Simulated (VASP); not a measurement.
Method: rev-vdW-DF2, VASP's PBE PAW potentials (set 64) (plane waves; VASP).

VASP input:

INCAR:
```
! general
SYSTEM   = Ag2O
PREC     = Accurate
ENCUT    = 520
LREAL    = F   ! projection in real space or not
LASPH    = T
ICHARG   = 11   ! fixed density

! electronic loop
EDIFF    = 1E-7   ! SCF stop (eV)
NELM     = 100
ALGO     = Normal   ! blocked Davidson
LMAXMIX  = 4   ! l cut-off of mixed one-centre charges

! smearing
ISMEAR   = 0   ! Gaussian
SIGMA    = 0.05   ! width (eV)

! functional
GGA      = MK
LUSE_VDW = T
AGGAC    = 0.0
PARAM1   = 0.1234568
PARAM2   = 0.7114
ZAB_VDW  = -1.8867

! output
LWAVE    = F
LCHARG   = F
LORBIT   = 11
```

POSCAR:
```
Ag2O
9.5151790
  0.4999999849   0.0000000000   0.0000000000
  0.0000000000   0.4999999849   0.0000000000
  0.0000000000   0.0000000000   0.4999999849
Ag O
4 2
Cart
  0.3749999887   0.1249999962   0.3749999887
  0.1249999962   0.3749999887   0.3749999887
  0.3749999887   0.3749999887   0.1249999962
  0.1249999962   0.1249999962   0.1249999962
  0.0000000000   0.0000000000   0.0000000000
  0.2499999925   0.2499999925   0.2499999925
```

KPOINTS:
```
k-points along high-symmetry lines
15
Line-mode
Reciprocal
  0.000000   0.000000   0.000000 ! GAMMA
  0.000000   0.500000   0.000000 ! X

  0.000000   0.500000   0.000000 ! X
  0.500000   0.500000   0.000000 ! M

  0.500000   0.500000   0.000000 ! M
  0.000000   0.000000   0.000000 ! GAMMA

  0.000000   0.000000   0.000000 ! GAMMA
  0.500000   0.500000   0.500000 ! R

  0.500000   0.500000   0.500000 ! R
  0.000000   0.500000   0.000000 ! X

  0.500000   0.500000   0.500000 ! R
  0.500000   0.500000   0.000000 ! M
```

POTCAR, in this order: Ag O (PBE.64 set). Program: vasp_std. Read from the step before: CHGCAR.

**Question.** What will the output report for the number of irreducible k-points (NKPTS), largest plane-wave count, number of space-group operations, FFT grid (NGX, NGY, NGZ)?

**Answer.** 
* **number of irreducible k-points (NKPTS)**: 90
* **largest plane-wave count**: 2945
* **number of space-group operations**: 48
* **FFT grid (NGX, NGY, NGZ)**: 36 × 36 × 36

The compound is Ag2O in the cuprite structure. It was relaxed first.
